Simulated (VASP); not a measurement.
VASP runs on ZrH (space group P4_2/mmc) share one base input (PBEsol GGA, plane waves, VASP's PBE PAW potentials (set 64)) and change the settings named in each case.

INCAR:
```
! general
SYSTEM =ZrH
PREC   =Accurate
ENCUT  =300
LREAL  =.FALSE.
LASPH  =.TRUE.

! electronic loop
EDIFF  =1E-6
NELM   =100
ALGO   =Normal
LMAXMIX=4

! smearing
ISMEAR =-1
SIGMA  =0.05

! functional
GGA    =PS

! ions
ISIF   =2

! output
LWAVE  =.FALSE.
LCHARG =.FALSE.
```

### POSCAR
```
ZrH
1
    3.2669650000     0.0000000000     0.0000000000
    0.0000000000     3.2669650000     0.0000000000
    0.0000000000     0.0000000000     5.0499840000
Zr H
2 2
Direct
  0.0000000000   0.5000000000   0.5000000000
  0.5000000000   0.0000000000   0.0000000000
  0.5000000000   0.5000000000   0.2500000000
  0.5000000000   0.5000000000   0.7500000000
```

KPOINTS:
```
K-points
0
Gamma
 7 7 5
```

POTCAR, in this order: Zr_sv H (PBE.64 set). Program: vasp_std.

| change | E(σ→0) (eV/atom) | pressure (GPa) | −TS (eV) |
|---|---|---|---|
| base run | -6.6409 | -7.49 | -0.0160 |
| GGA removed, POTCAR Zr_sv H (LDA.64 set) | -6.8460 | … | … |
| GGA_COMPAT = .FALSE., LNONCOLLINEAR = .TRUE., LSORBIT = .TRUE., MAGMOM = 0.0 0.0 0.0 0.0 0.0 0.0 0.0 0.0 0.0 0.0 0.0 0.0, program vasp_ncl | -6.6760 | … | -0.0160 |
| KPOINTS 1×1×1 Γ-centred mesh | -7.1135 | 0.05 | -0.1442 |

Q: Some entries are withheld; supply them.

A: 
- GGA removed, POTCAR Zr_sv H (LDA.64 set), pressure (GPa): -9.73
- GGA removed, POTCAR Zr_sv H (LDA.64 set), −TS (eV): -0.0165
- GGA_COMPAT = .FALSE., LNONCOLLINEAR = .TRUE., LSORBIT = .TRUE., MAGMOM = 0.0 0.0 0.0 0.0 0.0 0.0 0.0 0.0 0.0 0.0 0.0 0.0, program vasp_ncl, pressure (GPa): -7.50

Energies of different potentials or functionals have different zeros.  At 300 eV the pressure can carry a Pulay error.

Left out are runs that ran out of time, are held back, or changed the cell or the kind of run, fixed moments of cells without a moment, rows past the twelfth, gaps on odd meshes, pressures of charged cells and columns that move by less than the noise.

The structure comes from a computed database's ZrH entry (P4_2/mmc); how it stands against other phases isn't given here. The cell was not relaxed at this level, its lattice was scaled by up to 2.5 %.
